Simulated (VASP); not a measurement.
# PrSi2Ru2 (I4/mmm) in VASP: single point with r2SCAN

Aim: the single point of PrSi2Ru2 with r2SCAN.

All numbers are computed with VASP 6.6.1; they aren't measurements. Logs are shortened: lines on timing, memory, paths and dates and some standing lists are left out, and cuts for length are marked.

## Step 1: Starting point

It takes space group I4/mmm (No. 139, tetragonal). Conventional cell: a = 4.286 Å, b = 4.286 Å, c = 9.760 Å, α = 90.00°, β = 90.00°, γ = 90.00°. Pr (site symmetry 4/mmm) is surrounded by 8 Ru at 3.25 Å and 10 Si at 3.26 to 3.69 Å. Si (site symmetry 4mm) is surrounded by 1 Si at 2.38 Å and 4 Ru at 2.48 Å. Around Ru (site symmetry -4m2) lie 4 Si at 2.48 Å.

The cell was built by a generator and needn't be a form met in nature.

## Step 2: Single point, r2SCAN

Input file POSCAR:

```
PrSi2Ru2
1.0
    0.0000000000      4.2864912600      0.0000000000
    4.2864912600      0.0000000000      0.0000000000
    2.1432461400      2.1432461400     -4.8801244400
Pr Si Ru
1 2 2
Direct
    0.0000000000      0.0000000000      0.0000000000
    0.3780000000      0.3780000000      0.2440000000
    0.6220000000      0.6220000000      0.7560000000
    0.7500000000      0.2500000000      0.5000000000
    0.2500000000      0.7500000000      0.5000000000
```

Input file INCAR.step1:

```
PREC     = Accurate       # precision mode
ENCUT    = 520            # plane-wave cutoff, eV
ISMEAR   = -5             # smearing method
SIGMA    = 0.1            # smearing width, eV
LREAL    = F              # projectors in reciprocal space
LASPH    = T              # aspherical terms in the spheres
NELM     = 100            # most SCF steps
LMAXMIX  = 6              # l up to which the mixer works
NBANDS   = 32             # bands
GGA      = PE             # functional
ALGO     = Normal         # electronic algorithm
EDIFF    = 1E-4           # SCF threshold, eV
LWAVE    = T              # write WAVECAR
LCHARG   = F              # write CHGCAR
```

Input file INCAR.step2:

```
PREC     = Accurate       # precision mode
ENCUT    = 520            # plane-wave cutoff, eV
EDIFF    = 1E-6           # SCF threshold, eV
ISMEAR   = -5             # smearing method
SIGMA    = 0.1            # smearing width, eV
LREAL    = F              # projectors in reciprocal space
LASPH    = T              # aspherical terms in the spheres
NELM     = 100            # most SCF steps
ALGO     = Normal         # electronic algorithm
ISIF     = 2              # what is computed and relaxed
LWAVE    = F              # write WAVECAR
LCHARG   = F              # write CHGCAR
LMAXMIX  = 6              # l up to which the mixer works
METAGGA  = R2SCAN         # meta-GGA
LMIXTAU  = T            
LORBIT   = 11             # projections on sites
NBANDS   = 32             # bands
ISTART   = 1
```

Input file KPOINTS:

```
regular mesh
0
Gamma
  6 6 6
```

Potentials or basis: VASP PAW PBE potentials, release 64 (Pr, Si, Ru_pv).

Started as:

```console
cat potpaw_PBE.64/Pr/POTCAR potpaw_PBE.64/Si/POTCAR potpaw_PBE.64/Ru_pv/POTCAR > POTCAR
cp INCAR.step1 INCAR
mpirun -np 1 vasp_std > vasp.out
cp INCAR.step2 INCAR
mpirun -np 1 vasp_std > vasp.out
```

OUTCAR:

```text
PREC = Accurate
   ENCUT = 520
   EDIFF = 1E-6
   ISMEAR = -5
   LREAL = F
   LASPH = T
   NELM = 100
   ISIF = 2
   METAGGA = R2SCAN
   LORBIT = 11
   ISTART = 1

 ion  position               nearest neighbor table
   1  0.000  0.000  0.000-   4 3.25   5 3.25   4 3.25   5 3.25   4 3.25   5 3.25   4 3.25   5 3.25
                             3 3.26   2 3.26   3 3.26   2 3.26   3 3.26   2 3.26   3 3.26   2 3.26
   2  0.378  0.378  0.244-   3 2.38   5 2.48   4 2.48   4 2.48   5 2.48   1 3.26   1 3.26   1 3.26
                             1 3.26
   3  0.622  0.622  0.756-   2 2.38   4 2.48   5 2.48   4 2.48   5 2.48   1 3.26   1 3.26   1 3.26
                             1 3.26
   4  0.750  0.250  0.500-   2 2.48   3 2.48   3 2.48   2 2.48   5 3.03   5 3.03   5 3.03   5 3.03
                             1 3.25   1 3.25   1 3.25   1 3.25
   5  0.250  0.750  0.500-   2 2.48   3 2.48   3 2.48   2 2.48   4 3.03   4 3.03   4 3.03   4 3.03
                             1 3.25   1 3.25   1 3.25   1 3.25

  LATTYP: Found a body centered tetragonal cell.
 ALAT       =     4.2864912600
 C/A-ratio  =     2.2769786028

  Lattice vectors:

 A1 = (  -2.1432461400,   2.1432451200,   4.8801244400)
 A2 = (   2.1432451200,  -2.1432461400,   4.8801244400)
 A3 = (   2.1432461400,   2.1432461400,  -4.8801244400)

Analysis of symmetry for initial positions (statically):
=====================================================================
 Subroutine PRICEL returns:
 Original cell was already a primitive cell.

 Routine SETGRP: Setting up the symmetry group for a
 body centered tetragonal supercell.

 Subroutine GETGRP returns: Found 16 space group operations
 (whereof 16 operations were pure point group operations)
 out of a pool of 16 trial point group operations.

The static configuration has the point symmetry D_4h.

Analysis of symmetry for dynamics (positions and initial velocities):
=====================================================================
 Subroutine PRICEL returns:
 Original cell was already a primitive cell.

 Routine SETGRP: Setting up the symmetry group for a
 body centered tetragonal supercell.

 Subroutine GETGRP returns: Found 16 space group operations
 (whereof 16 operations were pure point group operations)
 out of a pool of 16 trial point group operations.

The dynamic configuration has the point symmetry D_4h.

 Subroutine INISYM returns: Found 16 space group operations
 (whereof 16 operations are pure point group operations),
 and found     1 'primitive' translations

----------------------------------------------------------------------------------------

                                     Primitive cell

  volume of cell :      89.6674

  direct lattice vectors                    reciprocal lattice vectors
     0.000000000  4.286491260  0.000000000     0.000000000  0.233291039  0.102456428
     4.286491260  0.000000000  0.000000000     0.233291039  0.000000000  0.102456428
     2.143246140  2.143246140 -4.880124440     0.000000000  0.000000000 -0.204912808

  length of vectors
     4.286491260  4.286491260  5.744790909     0.254798015  0.254798015  0.204912808

  position of ions in fractional coordinates (direct lattice)
     0.000000000  0.000000000  0.000000000
     0.378000000  0.378000000  0.244000000
     0.622000000  0.622000000  0.756000000
     0.750000000  0.250000000  0.500000000
     0.250000000  0.750000000  0.500000000

  ion indices of the primitive-cell ions
   primitive index   ion index
                 1           1
                 2           2
                 3           3
                 4           4
                 5           5

----------------------------------------------------------------------------------------

 KPOINTS: regular mesh

Automatic generation of k-mesh.
 Grid dimensions read from file:
 generate k-points for:    6    6    6

 Generating k-lattice:

  Cartesian coordinates                     Fractional coordinates (reciprocal lattice)
     0.000000000  0.038881840  0.017076071     0.166666667  0.000000000 -0.000000000
     0.038881840  0.000000000  0.017076071     0.000000000  0.166666667 -0.000000000
     0.000000000  0.000000000 -0.034152135     0.000000000  0.000000000  0.166666667

  Length of vectors
     0.042466336  0.042466336  0.034152135

  Shift w.r.t. Gamma in fractional coordinates (k-lattice)
     0.000000000  0.000000000  0.000000000

 TETIRR: Found    553 inequivalent tetrahedra from     1296

 Subroutine IBZKPT returns following result:
 ===========================================

 Found     30 irreducible k-points:

 Following reciprocal coordinates:
            Coordinates               Weight
  0.000000  0.000000  0.000000      1.000000
  0.166667  0.000000  0.000000      8.000000
  0.333333  0.000000 -0.000000      8.000000
  0.500000  0.000000  0.000000      4.000000
  0.166667  0.166667  0.000000      8.000000
  0.333333  0.166667  0.000000     16.000000
[... 16 lines left out ...]
 -0.333333 -0.333333  0.166667      4.000000
 -0.166667 -0.333333  0.166667     16.000000
 [... further k-points ...]
   k-points           NKPTS =     30   k-points in BZ     NKDIM =     30   number of bands    NBANDS=     32
   number of dos      NEDOS =    301   number of ions     NIONS =      5
   total plane-waves  NPLWV =  49152
   dimension x,y,z NGX =    32 NGY =   32 NGZ =   48
   dimension x,y,z NGXF=    64 NGYF=   64 NGZF=   96
   ions per type =               1   2   2
   NGX,Y,Z   is equivalent  to a cutoff of  12.41, 12.41, 13.89 a.u.
   NGXF,Y,Z  is equivalent  to a cutoff of  24.82, 24.82, 27.78 a.u.
 SYSTEM =  unknown system
   PREC   = accura    normal or accurate (medium, high low for compatibility)
   ISTART =      1    job   : 0-new  1-cont  2-samecut
   ICHARG =      0    charge: 1-file 2-atom 10-const
   ISPIN  =      1    spin polarized calculation?
   LNONCOLLINEAR =      F non collinear calculations
   LSORBIT =      F    spin-orbit coupling
   LASPH  =      T    aspherical Exc in radial PAW
   ENCUT  =  520.0 eV  38.22 Ry    6.18 a.u.   7.97  7.97 10.68*2*pi/ulx,y,z
   NELM   =    100;   NELMIN=  2; NELMDL=  0     # of ELM steps
   EDIFF  = 0.1E-05   stopping-criterion for ELM
   LREAL  =      F    real-space projection
   EDIFFG = 0.1E-04   stopping-criterion for IOM
   NSW    =      0    number of steps for IOM
   IBRION =     -1    ionic relax: 0-MD 1-quasi-New 2-CG
   NFREE  =      0    steps in history (QN), initial steepest desc. (CG)
   ISIF   =      2    stress and relaxation
   ISYM   =      2    0-nonsym 1-usesym 2-fastsym
   POTIM  = 0.5000    time-step for ionic-motion
   TEBEG  =    0.0;   TEEND  =   0.0 temperature during run
   PSTRESS=    0.0 pullay stress
   NELECT =      49.0000    total number of electrons
   NUPDOWN=      -1.0000    fix difference up-down
   EMIN   =  10.00;   EMAX   =-10.00  energy-range for DOS
   EFERMI =   0.00;   METHOD = LEGACY
   ISMEAR =    -5;   SIGMA  =   0.10  broadening in eV -4-tet -1-fermi 0-gaus
   EFERMI_NEDOS =   21; number of points for ismear=-14 and -15
   IALGO  =     38    algorithm
   IMIX   =      4    mixing-type and parameters
     AMIX     =   0.40;   BMIX     =  1.00
     AMIX_MAG =   1.60;   BMIX_MAG =  1.00
  volume/ion in A,a.u.               =      17.93       121.02
  Fermi-wavevector in a.u.,A,eV,Ry     =   1.338429  2.529264 24.373362  1.791392
  Thomas-Fermi vector in A             =   2.466900
   LORBIT       =     11    0 simple, 1 ext, 2 COOP (PROOUT), +10 PAW based schemes
   METAGGA = R2SCAN    functional components
   LHFCALC =     F    Hartree Fock is set to
   AEXX    =    0.0000 exact exchange contribution
   IVDW    =     0    specifies the selected vdW correction
   LEPSILON=     F    determine dielectric tensor
   LRPA    =     F    only Hartree local field effects (RPA)
 non-spin polarized calculation
 Fermi weights with tetrahedron method with Bloechl corrections
  energy-cutoff  :      520.00
  volume of cell :       89.67
 maximum number of plane-waves:      2438
   NGX = 15   NGY = 15   NGZ = 21

 number of electron      48.9999994 magnetization

 Free energy of the ion-electron system (eV)
  ---------------------------------------------------
  ext. energy  EPLUGINS =         0.00000000
  ---------------------------------------------------
  free energy    TOTEN  =      -102.52612917 eV

  energy without entropy =     -102.52612917  energy(sigma->0) =     -102.52612917

 E-fermi :   8.6602     XC(G=0): -12.4995

 val. band max:        8.6721741874   @ k =  -0.1667   0.1667   0.0000
 cond. band min:       8.6496345526   @ k =   0.0000   0.0000   0.1667
 fundamental gap:     -0.0225396349
 Fermi energy:         8.6601937600

 k-point     1 :       0.0000    0.0000    0.0000
  band No.  band energies     occupation
      1     -34.8354      2.00000
      2     -34.8354      2.00000
      3     -34.6760      2.00000
      4     -34.6671      2.00000
      5     -34.6671      2.00000
      6     -34.6353      2.00000
[... 24 lines left out ...]
     31       9.4139      0.00000
     32       9.5342      0.00000

 k-point     2 :       0.1667    0.0000    0.0000
  band No.  band energies     occupation
      1     -34.8253      2.00000
      2     -34.8242      2.00000
      3     -34.6796      2.00000
      4     -34.6785      2.00000
      5     -34.6733      2.00000
      6     -34.6379      2.00000
[... 24 lines left out ...]
     31       9.4747      0.00000
     32       9.5727      0.00000

 k-point     3 :       0.3333    0.0000   -0.0000
  band No.  band energies     occupation
      1     -34.7967      2.00000
      2     -34.7936      2.00000
      3     -34.7126      2.00000
      4     -34.7095      2.00000
      5     -34.6657      2.00000
      6     -34.6452      2.00000
[... 24 lines left out ...]
     31       9.6104      0.00000
     32       9.7772      0.00000

 k-point     4 :       0.5000    0.0000    0.0000
  band No.  band energies     occupation
      1     -34.7559      2.00000
      2     -34.7557      2.00000
      3     -34.7517      2.00000
      4     -34.7516      2.00000
      5     -34.6556      2.00000
      6     -34.6553      2.00000
[... 654 lines left out ...]
     31       9.6163      0.00000
     32       9.9834      0.00000

 k-point    23 :      -0.3333   -0.3333    0.1667
  band No.  band energies     occupation
      1     -34.8540      2.00000
      2     -34.8120      2.00000
      3     -34.6966      2.00000
      4     -34.6608      2.00000
      5     -34.6542      2.00000
      6     -34.6495      2.00000
[... 24 lines left out ...]
     31       9.6126      0.00000
     32      10.1331      0.00000

 k-point    24 :      -0.1667   -0.3333    0.1667
  band No.  band energies     occupation
      1     -34.8353      2.00000
      2     -34.7627      2.00000
      3     -34.7446      2.00000
      4     -34.6713      2.00000
      5     -34.6650      2.00000
      6     -34.6461      2.00000
[... 24 lines left out ...]
     31       9.6238      0.00000
     32      10.5418      0.00000

 [... further k-points ...]

------------------------ aborting loop because EDIFF is reached ----------------------------------------

  FORCE on cell =-STRESS in cart. coord.  units (eV):
  Direction    XX          YY          ZZ          XY          YZ          ZX
  --------------------------------------------------------------------------------------
  -------------------------------------------------------------------------------------
  Total       -7.4010993     -7.4010993     -5.1075446     -0.0000000      0.0000005      0.0000005
  in kB     -132.2427994   -132.2427994    -91.2615761     -0.0000000      0.0000095      0.0000095
  external PRESSURE =    -118.5823916 kB  Pullay stress =       0.0000000 kB

 VOLUME and BASIS-vectors are now :
 -----------------------------------------------------------------------------
  energy-cutoff  :      520.00
  volume of cell :       89.67
      direct lattice vectors                 reciprocal lattice vectors
     0.000000000  4.286491260  0.000000000     0.000000000  0.233291039  0.102456428
     4.286491260  0.000000000  0.000000000     0.233291039  0.000000000  0.102456428
     2.143246140  2.143246140 -4.880124440     0.000000000  0.000000000 -0.204912808

 POSITION                                       TOTAL-FORCE (eV/Angst)
 -----------------------------------------------------------------------------------
      0.00000      0.00000      0.00000         0.000000      0.000000      0.000000
      2.14325      2.14325     -1.19075         0.000000      0.000000     -2.137242
      4.28649      4.28649     -3.68937        -0.000000     -0.000000      2.137242
      2.14325      4.28649     -2.44006        -0.000000      0.000000      0.000000
      4.28649      2.14325     -2.44006         0.000000     -0.000000     -0.000000
 -----------------------------------------------------------------------------------
    total drift:                               -0.000000     -0.000000     -0.000000

  FREE ENERGIE OF THE ION-ELECTRON SYSTEM (eV)
  ---------------------------------------------------
  free  energy   TOTEN  =      -102.5261291715 eV

  energy  without entropy=     -102.5261291715  energy(sigma->0) =     -102.52612917

 total charge

# of ion       s       p       d       f       tot
--------------------------------------------------
    1        1.979   5.367   0.516   1.981   9.844
    2        0.743   0.911   0.000   0.000   1.654
    3        0.743   0.911   0.000   0.000   1.654
    4        0.334   6.244   6.068   0.000  12.645
    5        0.334   6.244   6.068   0.000  12.645
--------------------------------------------------
tot          4.134  19.677  12.652   1.981  38.444
```

It took 8.5 min on 1 thread of AMD EPYC 7R13 (Zen 3), shared host; peak memory 0.25 GiB.

What came out:

| Item | Value |
| --- | --- |
| Free energy | -102.5261 eV |
| Pressure | -11.9 GPa |
| Largest force | 2.137 eV/Å |
| Band gap on the k mesh | none (metal or under the smearing width) |
| Valence electrons inside the program's atomic spheres | Pr 9.84; Si 1.65; Ru 12.64 |

Forces in eV/Å, atoms in the order of the input:
```
Pr   0.000  0.000  0.000
Si   0.000  0.000 -2.137
Si   0.000  0.000  2.137
Ru   0.000  0.000  0.000
Ru   0.000  0.000  0.000
```

Caveat: the PAW data sets were made with another functional, which shifts forces and pressure a little; without U or exact exchange the f levels are misplaced, which can shift volumes; tetrahedron occupations give inexact forces and stress in metals. Spin polarisation is off, so any magnetic state and its effect on volume and gap are missing.
